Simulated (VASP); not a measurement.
Here is the system:

```yaml
crystal:
  lattice:
    - [5.06343, 0.00000, 0.00000]
    - [-2.53171, 4.38506, 0.00000]
    - [0.00000, 0.00000, 5.54255]
  atoms:
    - { symbol: Si, position: [0.00000, 0.50000, 0.66667] }
    - { symbol: Si, position: [0.50000, 0.00000, 0.00000] }
    - { symbol: Si, position: [0.50000, 0.50000, 0.33333] }
    - { symbol: O, position: [0.79145, 0.58291, 0.50000] }
    - { symbol: O, position: [0.20855, 0.79145, 0.83333] }
    - { symbol: O, position: [0.41709, 0.20855, 0.16667] }
    - { symbol: O, position: [0.20855, 0.41709, 0.50000] }
    - { symbol: O, position: [0.79145, 0.20855, 0.83333] }
    - { symbol: O, position: [0.58291, 0.79145, 0.16667] }
```

All values below come from r2SCAN meta-GGA, VASP's PBE PAW potentials (set 64) (plane waves; VASP). Run with 520 eV cut-off, 6×6×5 Γ-centred mesh, tetrahedra with Blöchl corrections, potentials Si O.

The cores are frozen, which limits the accuracy of field gradients.

**Question.** Give the principal components of the electric field gradient (V/Å²) and the asymmetry η at each nucleus.

**Answer.** 
```csv
atom,Vxx,Vyy,Vzz,η
Si1,-6.6,-1.4,8.0,0.65
Si2,-6.6,-1.4,8.0,0.65
Si3,-6.6,-1.4,8.0,0.65
O4,-48.0,-42.2,90.2,0.06
O5,-48.0,-42.2,90.2,0.06
O6,-48.0,-42.2,90.2,0.06
O7,-48.0,-42.2,90.2,0.06
O8,-48.0,-42.2,90.2,0.06
O9,-48.0,-42.2,90.2,0.06
```

The structure is ideal β-quartz (SiO2, P6_222), from a computed database and relaxed first within its symmetry. β-quartz is the high-temperature form; on cooling, quartz distorts to the less symmetric α form, so these static values aren't those of ordinary quartz.
